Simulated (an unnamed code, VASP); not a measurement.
## TaSeS: VASP beside the unnamed code

Contents of INCAR:

```
SYSTEM = TaSeS
  PREC = Accurate
  ENCUT = 520
  EDIFF = 1E-6
  ISMEAR = 0
  SIGMA = 0.1
  LREAL = .FALSE.
  LASPH = .TRUE.
  NELM = 100
  ALGO = Fast
  ISIF = 2
  LWAVE = .FALSE.
  LCHARG = .FALSE.
  LDIPOL = .TRUE.
  IDIPOL = 3
  DIPOL = 0.5 0.5 0.391
  GGA = PE
  IVDW = 12
  NBANDS = 32
```

KPOINTS

```
regular mesh
0
G
  12 12 1
  0 0 0
```

The input POSCAR:

```
TaSeS
1.0
    3.4014425588      0.0000000000      0.0000000000
   -1.7007212794      2.9457356654      0.0000000000
    0.0000000000      0.0000000000     23.9034007118
Ta S Se
2 2 2
Direct
    0.0000000000      0.0000000000      0.2595881644
    1.5000000000      1.3333333333      0.5282403296
    0.3333333333      0.6666666667      0.3222010311
    1.1666666667      0.6666666667      0.5908531963
    0.6666666667      0.3333333333      0.1882577318
    0.8333333333      1.0000000000      0.4569098969
```

Input for the unnamed code:

```yaml
crystal:
  lattice:
    - [3.4014425588, 0.0, 0.0]
    - [-1.7007212794, 2.9457356654, 0.0]
    - [0.0, 0.0, 23.9034007118]
  atoms:
    - { symbol: Ta, position: [0.0, 0.0, 0.2595881644] }
    - { symbol: S, position: [0.3333333333, 0.6666666667, 0.3222010311] }
    - { symbol: Se, position: [0.6666666667, 0.3333333333, 0.1882577318] }
    - { symbol: Ta, position: [1.5, 1.3333333333, 0.5282403296] }
    - { symbol: S, position: [1.1666666667, 0.6666666667, 0.5908531963] }
    - { symbol: Se, position: [0.8333333333, 1.0, 0.4569098969] }
basis:
  ecutwfc: 420
kpoints:
  mp_grid: { grid: [12, 12, 1] }
hamiltonian:
  xc: pbe
  dispersion: d3bj
scf:
  occupations: { method: gaussian, width: 0.1 }
output:
  forces: true
  eigenvalues: true
efield:
  axis: 3
  dipole_correction: true
  ramp_width: 0.04
```

Alike in both runs: task single point; functional PBE; dispersion D3(BJ); k mesh 12 × 12 × 1; occupations gaussian, width 0.1 eV; no spin polarisation.

|  | VASP | unnamed code |
| --- | --- | --- |
| version | VASP 6.6.1 | unnamed code |
| potentials or method | VASP PAW PBE potentials, release 64 (Ta_pv, S, Se) | scalar-relativistic, plane waves, PAW |
| plane-wave cutoff (eV) | 520 | 420 |
| valence electrons in the cell | 46 | 70 |

```tsv
	VASP	unnamed code	unnamed code less VASP
gap on the k mesh at the Fermi level (eV)	none	none	-
rms of the force components (eV/Å)	0.040	0.043	+0.0029
```

A gap of «none» marks a metal or a gap that the smearing closes. The two sets of potentials don't hold the same shells in valence.

Spin-orbit coupling is left out, which matters for the levels of Ta.

How long it took:

|  | VASP | unnamed code |
| --- | --- | --- |
| wall time | not given | 48 s |
| run on | 1 core | 1 thread |
| processor | Intel Xeon Platinum 8488C (Sapphire Rapids) | Arm Neoverse V1 |
| launch command | `mpirun -np 1 vasp_std > vasp.out` | `dft run input.yaml --threads 1 --pin off --max-ram 3072MiB --backend cpu --events-out ev --progress --plain --runs-dir out` |

Each time is that of a single run on a shared host, so it is rough. A run may also have computed things that aren't shown. The unnamed code was a development build. These times show the scale of the cost.
